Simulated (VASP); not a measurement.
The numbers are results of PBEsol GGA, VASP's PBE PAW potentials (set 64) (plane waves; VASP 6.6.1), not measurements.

VASP input:

KPOINTS:
```
Automatic mesh
0
Gamma
5 5 7
0 0 0
```

INCAR:
```
SYSTEM  =  ZnF2
PREC  =  Accurate; ENCUT  =  400; LREAL  =  F
LASPH  =  T
EDIFF  =  1E-6; NELM  =  100; ALGO  =  Normal
LMAXMIX  =  4
ISMEAR  =  -1; SIGMA  =  0.01
GGA  =  PS
ISIF  =  2
LWAVE  =  F; LCHARG  =  F
```

**POSCAR**
```
ZnF2
1
    4.7000000000     0.0000000000     0.0000000000
    0.0000000000     4.7000000000     0.0000000000
    0.0000000000     0.0000000000     3.1300000000
Zn F
2 4
Direct
  0.0000000000   0.0000000000   0.0000000000
  0.5000000000   0.5000000000   0.5000000000
  0.3030000000   0.3030000000   0.0000000000
  0.8030000000   0.1970000000   0.5000000000
  0.1970000000   0.8030000000   0.5000000000
  0.6970000000   0.6970000000   0.0000000000
```

POTCAR, in this order: Zn F (PBE.64 set). Program: vasp_std.

What VASP printed:

### OSZICAR
```
       N       E                     dE             d eps       ncg     rms          rms(c)
DAV:   1     0.540051138800E+03    0.54005E+03   -0.23837E+04  1488   0.193E+03
DAV:   2     0.305415377742E+02   -0.50951E+03   -0.48987E+03  1650   0.482E+02
DAV:   3    -0.258589251266E+02   -0.56400E+02   -0.56102E+02  1747   0.177E+02
DAV:   4    -0.269007289437E+02   -0.10418E+01   -0.10412E+01  1698   0.266E+01
DAV:   5    -0.269100589082E+02   -0.93300E-02   -0.93294E-02  1733   0.237E+00    0.139E+01
DAV:   6    -0.247447347078E+02    0.21653E+01   -0.58750E+00  2467   0.437E+01    0.910E+00
DAV:   7    -0.248071066611E+02   -0.62372E-01   -0.18441E+00  1530   0.958E+00    0.540E+00
DAV:   8    -0.248220736962E+02   -0.14967E-01   -0.69468E-01  2340   0.190E+01    0.180E+00
DAV:   9    -0.247648119610E+02    0.57262E-01   -0.18522E-01  2545   0.141E+01    0.318E-01
DAV:  10    -0.247676431367E+02   -0.28312E-02   -0.60319E-02  2244   0.369E+00    0.197E-01
DAV:  11    -0.247675809102E+02    0.62226E-04   -0.67475E-03  2029   0.126E+00    0.799E-02
DAV:  12    -0.247677074440E+02   -0.12653E-03   -0.16525E-03  1607   0.296E-01    0.520E-02
DAV:  13    -0.247676476191E+02    0.59825E-04   -0.18288E-04  1933   0.222E-01    0.106E-02
DAV:  14    -0.247676458287E+02    0.17904E-05   -0.21880E-05  1789   0.173E-01    0.711E-03
DAV:  15    -0.247676458142E+02    0.14536E-07   -0.10638E-05  1897   0.593E-02    0.244E-03
DAV:  16    -0.247676458080E+02    0.62146E-08   -0.42340E-07   891   0.114E-02
   1 F= -.24767646E+02 E0= -.24767646E+02  d E =-.331395E-12
```

**OUTCAR**
```
------------------------ aborting loop because EDIFF is reached ----------------------------------------
  FORCE on cell =-STRESS in cart. coord.  units (eV):
  Direction    XX          YY          ZZ          XY          YZ          ZX
  --------------------------------------------------------------------------------------
  Total       -4.1060029     -4.1060029     -4.0090739      0.0000000      0.0000000      0.0000000
  in kB      -95.1458339    -95.1458339    -92.8997606      0.0000000      0.0000000      0.0000000
  external PRESSURE =     -94.3971428 kB  Pullay stress =       0.0000000 kB
  volume of cell :       69.14
      direct lattice vectors                 reciprocal lattice vectors
     4.700000000  0.000000000  0.000000000     0.212765957  0.000000000  0.000000000
     0.000000000  4.700000000  0.000000000     0.000000000  0.212765957  0.000000000
     0.000000000  0.000000000  3.130000000     0.000000000  0.000000000  0.319488818
 POSITION                                       TOTAL-FORCE (eV/Angst)
 -----------------------------------------------------------------------------------
      0.00000      0.00000      0.00000        -0.000000     -0.000000     -0.000000
      2.35000      2.35000      1.56500        -0.000000     -0.000000     -0.000000
      1.42410      1.42410      0.00000         0.007410      0.007410     -0.000000
      3.77410      0.92590      1.56500         0.007410     -0.007410     -0.000000
      0.92590      3.77410      1.56500        -0.007410      0.007410     -0.000000
      3.27590      3.27590      0.00000        -0.007410     -0.007410      0.000000
 -----------------------------------------------------------------------------------
    total drift:                                0.000000      0.000000     -0.000000
  FREE ENERGIE OF THE ION-ELECTRON SYSTEM (eV)
  ---------------------------------------------------
  free  energy   TOTEN  =       -24.7676458080 eV

  energy  without entropy=      -24.7676458080  energy(sigma->0) =      -24.76764581
```
(Selected blocks of OUTCAR.)

At this cut-off the stress carries a Pulay error, which pulls relaxed volumes low.

The structure is a typed ZnF2 crystal (P4_2/mnm). The cell was not relaxed at this level. The run is one of a series of settings (GGA = PS against the base run), some of them coarse on purpose.
